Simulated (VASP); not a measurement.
All values below come from LDA (Ceperley-Alder, Perdew-Zunger), VASP's LDA PAW potentials (set 64) (plane waves; VASP).

Input for VASP

File POSCAR:
```
ZrSe2
1.0
  1.6428215009  -2.8454521886   0.0000000000
  1.6428215009   2.8454521886   0.0000000000
  0.0000000000   0.0000000000   5.4682337009
Zr Se
1 2
Cartesian
  0.0000000000   0.0000000000   0.0000000000
  1.6428215009   0.9484859598   1.6939776241
  1.6428215009  -0.9484859598   3.7742560768
```

### KPOINTS
```
Automatic
0
Gamma
11 11 6
0 0 0
```

**INCAR**
```
NSW=40   # most ionic steps
IBRION=2   # conjugate gradients
ISMEAR=1
PSTRESS=450   # kbar
LWAVE=.FALSE.
PREC=Accurate
ISIF=3
LMAXMIX=4   # l cut-off of mixed one-centre charges
SIGMA=0.1   # width (eV)
LREAL=.FALSE.   # projection in real space or not
ALGO=Normal   # blocked Davidson
EDIFFG=-0.02
ENCUT=500
SYSTEM=ZrSe2
LCHARG=.FALSE.
EDIFF=1E-6   # SCF stop (eV)
NELM=100   # most electronic steps
LASPH=.TRUE.   # aspherical one-centre terms
```

POTCAR, in this order: Zr_sv Se (LDA.64 set). Program: vasp_std.

Energy and stress use the plane-wave basis of the starting cell.

Task: What does the run give for the energy per atom (σ→0), volume per atom, band gap (on the k-mesh)?

Result: 
* **energy per atom (σ→0)**: -6.469 eV/atom
* **band gap (on the k-mesh)**: none (metal, semimetal or under 0.01 eV)
* **volume per atom**: 15.71 Å³/atom

### OSZICAR
```
...
DAV:   1    -0.194067485751E+02    0.40536E-01   -0.55956E-02  3136   0.233E+00    0.516E-01
DAV:   2    -0.194057169061E+02    0.10317E-02   -0.56730E-03  3336   0.673E-01    0.164E-01
DAV:   3    -0.194054448873E+02    0.27202E-03   -0.11609E-03  3832   0.208E-01    0.338E-02
DAV:   4    -0.194054344159E+02    0.10471E-04   -0.19830E-04  4456   0.963E-02    0.380E-02
DAV:   5    -0.194054462487E+02   -0.11833E-04   -0.18553E-05  3720   0.288E-02    0.157E-02
DAV:   6    -0.194054516185E+02   -0.53698E-05   -0.16814E-05  4296   0.238E-02    0.319E-03
DAV:   7    -0.194054517597E+02   -0.14123E-06   -0.30512E-07  1496   0.523E-03
  10 F= -.61688385E+01 E0= -.61690991E+01  d E =-.103597E-03
```

The compound is ZrSe2 in the 1T layered structure. This run relaxes it under an external pressure of 45 GPa. Symmetry was kept, so distortions that lower it aren't found.
